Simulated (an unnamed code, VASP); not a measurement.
# TaN (TaN(320) slab): VASP beside the unnamed code, part 2 of 2

Aim: how closely do two programs agree when they are given the same cell, functional and k mesh? Of the first pair: The structure shown is the start of the unnamed-code relaxation below; VASP solves that cell, so the two are compared at the walk's first step.

VASP 6.6.1 and the unnamed code.

So far: Set-up; the unnamed code: relaxation, PBE.

**3. VASP: single point, PBE, start cell, pair 1**

Level of this step: PBE; plane waves and PAW (N, Ta_pv) (VASP).

The same cell, functional, mesh and smearing now go to VASP, with its own data sets.

Lines of VASP's logs that name or quote its potential files are left out.

INCAR

```
SYSTEM = TaN
PREC = Accurate
ENCUT = 520
EDIFF = 1E-06
NELM = 120
ISMEAR = -1
SIGMA = 0.1
LREAL = Auto
ALGO = Normal
GGA = PE
NBANDS = 208
LASPH = .TRUE.
LORBIT = 11
LWAVE = .FALSE.
LCHARG = .FALSE.
ISIF = 2
GGA_COMPAT = .FALSE.
KPAR = 8
```

POSCAR

```
TaN
1.0
    4.4200000000      0.0000000000      0.0000000000
   -2.2100000000      7.9682700000      0.0000000000
    0.0000000000      0.0000000000     27.8718200000
N Ta
22 22
Direct
    0.9230780332      0.8461560666      0.2690889938
    0.7307693514      0.4615387030      0.2910789464
    0.5384597284      0.0769194569      0.3130688990
    0.3461541840      0.6923083682      0.3350588515
    0.1538455022      0.3076910045      0.3570595677
    0.9615368204      0.9230736409      0.3790495202
    0.7692312760      0.5384625522      0.4010394728
    0.5769216530      0.1538433061      0.4230294254
    0.3846129712      0.7692259425      0.4450193780
    0.1923074268      0.3846148537      0.4670093305
    0.0000009412      0.0000018825      0.4889992831
    0.8076900632      0.6153801265      0.5109999993
    0.6153835776      0.2307671553      0.5329899518
    0.4230780332      0.8461560666      0.5549799044
    0.2307693514      0.4615387030      0.5769698570
    0.0384597284      0.0769194569      0.5989598096
    0.8461541840      0.6923083682      0.6209497622
    0.6538455022      0.3076910045      0.6429397147
    0.4615368204      0.9230736409      0.6649404308
    0.2692312760      0.5384625522      0.6869303834
    0.0769216530      0.1538433061      0.7089203360
    0.8846129712      0.7692259425      0.7309102886
    0.4230780332      0.8461560666      0.2690889938
    0.2307693514      0.4615387030      0.2910789464
    0.0384597284      0.0769194569      0.3130688990
    0.8461541840      0.6923083682      0.3350588515
    0.6538455022      0.3076910045      0.3570595677
    0.4615368204      0.9230736409      0.3790495202
    0.2692312760      0.5384625522      0.4010394728
    0.0769216530      0.1538433061      0.4230294254
    0.8846129712      0.7692259425      0.4450193780
    0.6923074268      0.3846148537      0.4670093305
    0.5000009412      0.0000018825      0.4889992831
    0.3076900632      0.6153801265      0.5109999993
    0.1153835776      0.2307671553      0.5329899518
    0.9230780332      0.8461560666      0.5549799044
    0.7307693514      0.4615387030      0.5769698570
    0.5384597284      0.0769194569      0.5989598096
    0.3461541840      0.6923083682      0.6209497622
    0.1538455022      0.3076910045      0.6429397147
    0.9615368204      0.9230736409      0.6649404308
    0.7692312760      0.5384625522      0.6869303834
    0.5769216530      0.1538433061      0.7089203360
    0.3846129712      0.7692259425      0.7309102886
```

KPOINTS

```
Automatic mesh
0
Gamma
6 3 1
0 0 0
```

Potentials, in the order of the species: N and Ta_pv (PBE family, release 64).

The run is started by

```bash
> mpirun -np 8 vasp_std
```

Numbers of over 12 decimals in the logs are rounded to 6 here.

Log:

```text
[banner, memory and clock lines left out]
running    8 mpi-ranks, on    1 nodes
[...]
|                                                                             |
|           W    W    AA    RRRRR   N    N  II  N    N   GGGG   !!!           |
|           W    W   A  A   R    R  NN   N  II  NN   N  G    G  !!!           |
|           W    W  A    A  R    R  N N  N  II  N N  N  G       !!!           |
|           W WW W  AAAAAA  RRRRR   N  N N  II  N  N N  G  GGG   !            |
|           WW  WW  A    A  R   R   N   NN  II  N   NN  G    G                |
|           W    W  A    A  R    R  N    N  II  N    N   GGGG   !!!           |
|                                                                             |
|     For optimal performance we recommend to set                             |
|       NCORE = 2 up to number-of-cores-per-socket                            |
|     NCORE specifies how many cores store one orbital (NPAR=cpu/NCORE).      |
|     This setting can greatly improve the performance of VASP for DFT.       |
[...]
|                                                                             |
|        The reciprocal lattice is base centered orthorhombic,                |
|        whereas your k-lattice is simple monoclinic.                         |
|                                                                             |
|     Results are often still useful ...                                      |
|                                                                             |

 POSCAR, INCAR and KPOINTS ok, starting setup
[...]
entering main loop
       N       E                     dE             d eps       ncg     rms          rms(c)
DAV:   1     0.371520325676E+04    0.37152E+04   -0.19424E+05  4416   0.161E+03
DAV:   2    -0.217050254704E+03   -0.39323E+04   -0.38465E+04  4400   0.459E+02
DAV:   3    -0.528165809741E+03   -0.31112E+03   -0.30463E+03  4680   0.118E+02
DAV:   4    -0.543482109652E+03   -0.15316E+02   -0.14987E+02  4592   0.247E+01
[...]
DAV:  32    -0.470851028265E+03   -0.23132E-05   -0.75930E-08  2360   0.628E-04    0.338E-04
DAV:  33    -0.470851030488E+03   -0.22228E-05   -0.12551E-07  2376   0.333E-04    0.203E-04
DAV:  34    -0.470851031029E+03   -0.54114E-06   -0.41332E-08  2240   0.300E-04
   1 F= -.47085103E+03 E0= -.47044279E+03  d E =-.816485E+00
```

OUTCAR, selected parts (step 3):

```text
  Total      -46.4938044    -12.0213107    -13.0522507      0.0000000     -4.7045462      0.0000000
  in kB      -75.8846661    -19.6205314    -21.3031758      0.0000000     -7.6785051      0.0000000
  external PRESSURE =     -38.9361244 kB  Pullay stress =       0.0000000 kB

 POSITION                                       TOTAL-FORCE (eV/Angst)
 -----------------------------------------------------------------------------------
      2.21000      6.74240      7.50000        -0.000000      0.603256     -0.584963
      2.21000      3.67767      8.11290         0.000000      0.046202      0.113128
      2.21000      0.61292      8.72580        -0.000000     -0.003006     -0.579578
     -0.00000      5.51650      9.33870         0.000000      0.124754     -1.088687
     -0.00000      2.45177      9.95190        -0.000000      0.444426     -0.286212
      2.21000      7.35530     10.56480        -0.000000      0.515882     -0.106110
      2.21000      4.29062     11.17770        -0.000000     -0.264490     -0.046209
      2.21000      1.22587     11.79060         0.000000     -0.350201      0.069492
     -0.00000      6.12940     12.40350        -0.000000     -0.122660      0.032965
     -0.00000      3.06472     13.01640         0.000000      0.045706     -0.128495
     -0.00000      0.00002     13.62930         0.000000      0.028465     -0.038987
      2.21000      4.90352     14.24250        -0.000000     -0.028465      0.038987
      2.21000      1.83882     14.85540        -0.000000     -0.045706      0.128495
     -0.00000      6.74240     15.46830         0.000000      0.122660     -0.032965
[...]
-----------------------------------------------------------------------------------
    total drift:                               -0.000006     -0.001890      0.353169

  FREE ENERGIE OF THE ION-ELECTRON SYSTEM (eV)
  ---------------------------------------------------
  free  energy   TOTEN  =      -470.8510310293 eV

  energy  without entropy=     -470.0345461638  energy(sigma->0) =     -470.44278860

[... 2 further parts left out ...]
[key lines of the parts left out:]
E-fermi :   2.3938
```

**4. Comparison**

Known differences besides the potentials themselves: the data sets hold 396 valence electrons in the unnamed code (on its default PAW (the set named soft_2) files) and 352 in VASP; the cutoff is 420 eV in the unnamed code and 520 eV in VASP (PREC = Accurate, projectors in real space). Total energies have different zeros and are not compared.

Forces on 9 of the 44 atoms, those with the largest forces and the largest differences (eV/Å; atoms numbered as in POSCAR):

| atom | unnamed code x, y, z | VASP x, y, z |
| --- | --- | --- |
| N2 | 0.007, 0.051, 0.142 | 0.000, 0.046, 0.113 |
| N21 | -0.007, -0.051, -0.142 | 0.000, -0.046, -0.113 |
| Ta23 | -0.003, -0.208, 3.411 | 0.000, -0.208, 3.386 |
| Ta24 | -0.016, 0.408, 1.723 | 0.000, 0.400, 1.702 |
| Ta26 | 0.001, -0.167, -1.332 | 0.000, -0.168, -1.341 |
| Ta40 | 0.001, 0.252, 1.284 | 0.000, 0.251, 1.293 |
| Ta41 | -0.001, 0.167, 1.332 | 0.000, 0.168, 1.341 |
| Ta43 | 0.016, -0.408, -1.723 | 0.000, -0.400, -1.702 |
| Ta44 | 0.003, 0.208, -3.411 | 0.000, 0.208, -3.386 |

The forces differ by 9.5 meV/Å r.m.s., which is 1.6 % of the r.m.s. force of 0.579 eV/Å (both taken over all components). Where the cell holds vacuum, a pressure given here is an average over it and none of the material.

**5. The unnamed code: relaxation, PBE**

This run makes the geometry at which the two programs are then compared.

The structure compared here is the end of the unnamed-code relaxation.

This is the run of step 2 again, met here at its other cell.

**6. VASP: single point, PBE, relaxed atoms in a fixed cell, pair 2**

The same cell, functional, mesh and smearing now go to VASP, with its own data sets.

INCAR is that of step 3.

POSCAR

```
TaN
1.0
    4.4200000000      0.0000000000      0.0000000000
   -2.2100000000      7.9682700000      0.0000000000
    0.0000000000      0.0000000000     27.8718200000
N Ta
22 22
Direct
    0.9346000000      0.8749300000      0.2679000000
    0.7271900000      0.4605100000      0.2882500000
    0.5489250000      0.1028650000      0.3036000000
    0.3457150000      0.6947050000      0.3370500000
    0.1611450000      0.3298350000      0.3558900000
    0.9629100000      0.9306250000      0.3798100000
    0.7742100000      0.5522650000      0.3928400000
    0.5759000000      0.1522350000      0.4262900000
    0.3883000000      0.7903200000      0.4396700000
    0.1904900000      0.3810750000      0.4723800000
    0.9995000000      0.0083850000      0.4836600000
    0.8081900000      0.6070050000      0.5163400000
    0.6172000000      0.2343150000      0.5276200000
    0.4193900000      0.8250700000      0.5603300000
    0.2317900000      0.4631550000      0.5737100000
    0.0334800000      0.0631250000      0.6071600000
    0.8447800000      0.6847650000      0.6201900000
    0.6465450000      0.2855550000      0.6441100000
    0.4619750000      0.9206850000      0.6629500000
    0.2587650000      0.5125250000      0.6964000000
    0.0805000000      0.1548800000      0.7117500000
    0.8730900000      0.7404600000      0.7321000000
    0.4284300000      0.8621450000      0.2776900000
    0.2319400000      0.4696700000      0.2936200000
    0.0393500000      0.0835300000      0.3133200000
    0.8429800000      0.6895250000      0.3234600000
    0.6477650000      0.3028750000      0.3520400000
    0.4712700000      0.9461600000      0.3745300000
    0.2723250000      0.5476050000      0.4056600000
    0.0889400000      0.1765800000      0.4198800000
    0.8727300000      0.7579250000      0.4467300000
    0.7006050000      0.4010650000      0.4617200000
    0.4889250000      0.9881900000      0.4921600000
    0.3187650000      0.6272000000      0.5078400000
    0.1070850000      0.2143250000      0.5382800000
    0.9349600000      0.8574650000      0.5532700000
    0.7187500000      0.4388100000      0.5801200000
    0.5353650000      0.0677850000      0.5943400000
    0.3364200000      0.6692300000      0.6254700000
    0.1599250000      0.3125150000      0.6479600000
    0.9647100000      0.9258650000      0.6765400000
    0.7683400000      0.5318600000      0.6866800000
    0.5757500000      0.1457200000      0.7063800000
    0.3792600000      0.7532450000      0.7223100000
```

KPOINTS is that of step 3.

The run is started by

```bash
> mpirun -np 8 vasp_std
```

Log:

```text
[banner, memory and clock lines left out]
running    8 mpi-ranks, on    1 nodes
[...]
[... a notice as in an earlier step ...]

 LDA part: xc-table for (Slater+PW92), standard interpolation
 [... a notice as in an earlier step ...]

 POSCAR, INCAR and KPOINTS ok, starting setup
[...]
entering main loop
       N       E                     dE             d eps       ncg     rms          rms(c)
DAV:   1     0.372082697982E+04    0.37208E+04   -0.19439E+05  4920   0.161E+03
DAV:   2    -0.215390719464E+03   -0.39362E+04   -0.38478E+04  4856   0.459E+02
DAV:   3    -0.528914080082E+03   -0.31352E+03   -0.30743E+03  5256   0.118E+02
DAV:   4    -0.543097196674E+03   -0.14183E+02   -0.13901E+02  5016   0.242E+01
[...]
DAV:  30    -0.474498622938E+03   -0.10015E-04   -0.45487E-07  2952   0.756E-04    0.323E-04
DAV:  31    -0.474498628192E+03   -0.52537E-05   -0.31866E-07  2864   0.623E-04    0.265E-04
DAV:  32    -0.474498628852E+03   -0.66005E-06   -0.50470E-08  2592   0.384E-04
   1 F= -.47449863E+03 E0= -.47419305E+03  d E =-.611155E+00
```

OUTCAR, selected parts (step 6):

```text
  Total      -56.7766889      2.2359580      2.2260580     -0.0819336     -0.1487549     -0.0444730
  in kB      -92.6678324      3.6494094      3.6332511     -0.1337276     -0.2427896     -0.0725864
  external PRESSURE =     -28.4617240 kB  Pullay stress =       0.0000000 kB

 POSITION                                       TOTAL-FORCE (eV/Angst)
 -----------------------------------------------------------------------------------
      2.19734      6.97168      7.46686         0.008931     -0.006607     -0.038943
      2.19645      3.66947      8.03405        -0.004569     -0.021939     -0.041683
      2.19892      0.81966      8.46188         0.004788      0.017941     -0.026836
     -0.00724      5.53560      9.39420        -0.004356     -0.004046     -0.004105
     -0.01667      2.62821      9.91930         0.004561      0.004194      0.012485
      2.19938      7.41547     10.58600         0.001275     -0.004390      0.002608
      2.20150      4.40060     10.94917        -0.002764      0.003980     -0.018202
      2.20904      1.21305     11.88148         0.001353      0.008381     -0.014203
     -0.03032      6.29748     12.25440        -0.006433      0.007727     -0.014808
     -0.00021      3.03651     13.16609         0.002652      0.000321      0.011717
      4.39926      0.06681     13.48048        -0.002055      0.012213     -0.010527
      2.23072      4.83678     14.39134         0.002055     -0.012213      0.010527
      2.21019      1.86709     14.70573        -0.002652     -0.000321     -0.011717
      0.03030      6.57438     15.61742         0.006433     -0.007727      0.014808
[...]
-----------------------------------------------------------------------------------
    total drift:                                0.000011     -0.000005      0.000032

  FREE ENERGIE OF THE ION-ELECTRON SYSTEM (eV)
  ---------------------------------------------------
  free  energy   TOTEN  =      -474.4986288516 eV

  energy  without entropy=     -473.8874739992  energy(sigma->0) =     -474.19305143

[... 1 part as in an earlier step ...]

[... 1 further part left out ...]
[key lines of the parts left out:]
E-fermi :   2.3552
```

**7. Differences**

What differs besides the data sets and the points named for the pairs above, as far as they apply: the data sets hold 396 valence electrons in the unnamed code (on its default PAW (the set named soft_2) files) and 352 in VASP. Total energies have different zeros and are not compared.

The largest component of a force difference here is 45 meV/Å. Where the cell holds vacuum, a pressure given here is an average over it and none of the material.

**8. Outcome**

| Property | Result |
| --- | --- |
| r.m.s. force difference (single point, PBE, start cell, pair 1) | 1.6 % of the r.m.s. force |
| r.m.s. force difference (single point, PBE, relaxed atoms in a fixed cell, pair 2) | 12 meV/Å |

In words: The r.m.s. force difference is 12 meV/Å (single point, PBE, relaxed atoms in a fixed cell, pair 2), at about the 12 meV/Å picked in this series as the mark of a large difference. The data sets hold unlike numbers of valence electrons (396 in the unnamed code and 352 in VASP), so part of the differences may come from the potentials. Such differences can come from data sets, numerical settings and the points named under the comparisons, not from the functional's error against experiment.

[Lines on the potential files, build, host, timing and source positions are cut from VASP's logs without a mark.]

[Logs are printed without paths, hosts, clocks, repeated set-up lines and the standing remarks that a program may print on its own settings, such as how far it seeks lower states.]

[Hosts, paths, dates, database ids (printed as entryN), source tags and the programs' standing remarks are cut or masked in the printed files.]

[VASP runs that did not converge can be left out without a line of their own.]
